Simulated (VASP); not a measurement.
Crystal: ZnP.

```
Zn P
1.0
     4.36251    0.00000    0.00000
    -2.18126    3.77805    0.00000
     0.00000    0.00000    5.02929
Zn P
2 2
Direct
  0.00000 0.00000 0.00000
  0.00000 0.00000 0.50000
  0.33333 0.66667 0.61569
  0.66667 0.33333 0.38431
```

The cell was built by a generator and needn't be a form met in nature.

| Quantity | Value |
| --- | --- |
| Program | VASP 6.6.1 |
| Task | relaxation of cell and atoms |
| Functional | LDA |
| Potentials or basis | VASP PAW LDA potentials, release 64 (Zn, P) |
| Cutoff | 600 eV |
| k mesh | 7 × 7 × 5 |
| Occupations | gaussian, width 0.05 eV |
| Spin | no spin polarisation |

At the start: pressure -8.4 GPa; volume 20.72 Å³/atom.

How do energy, volume and symmetry change on relaxing?

Over 24 steps the energy falls by 449.5 meV/atom and the volume is 15.54 Å³/atom (-25.0 %); space group P6_3/mmc (No. 194, to 0.05 Å).

The path:
```tsv
step	energy change (eV)	largest force (eV/Å)	pressure (GPa)	volume (Å³)
1	0.0000	0.2973	-8.41	82.89
2	-0.4088	1.0853	0.27	70.49
3	-0.4088	1.0922	0.37	70.40
4	-0.5215	1.0741	0.54	69.05
5	-0.8862	1.2939	1.58	65.09
6	-1.3113	0.4324	11.12	57.64
7	-1.3213	0.6973	8.23	58.96
8	-1.3808	0.5866	7.77	59.03
9	-1.5199	0.1913	6.56	59.24
10	-1.5403	0.8162	6.09	59.62
11	-1.5770	0.3517	5.94	59.46
12	-1.6322	0.2684	3.89	60.36
13	-1.7090	0.0597	-1.40	63.09
14	-1.7102	0.0404	-1.92	63.45
15	-1.7281	0.0298	-1.46	63.11
16	-1.7636	0.0047	0.05	62.13
17	-1.7731	0.1334	3.75	60.10
18	-1.7823	0.0798	2.22	60.89
19	-1.7956	0.0917	0.53	61.72
20	-1.7965	0.0947	0.25	61.94
21	-1.7965	0.0951	0.12	61.97
22	-1.7971	0.0716	0.09	62.02
23	-1.7977	0.0348	-0.10	62.11
24	-1.7978	0.0180	-0.12	62.15
```

Final structure:
```
Zn P
1.0
     3.70015    0.00000    0.00000
    -1.85008    3.20443    0.00000
     0.00000    0.00000    5.24157
Zn P
2 2
Direct
  0.00000 0.00000 0.00000
  0.00000 0.00000 0.50000
  0.33333 0.66667 0.74944
  0.66667 0.33333 0.25056
```

Caveat: the volume moved by over 15 % at a fixed basis, so the end points are rough.

Timing: the LDA cell relaxation behind this (4 atoms in its input) took 11 min on one MPI rank of Intel Xeon Platinum 8259CL (Skylake/Cascade Lake). Launch command: `mpirun -np 1 vasp_std > vasp.out`. The host was shared with other jobs, which can slow a run.
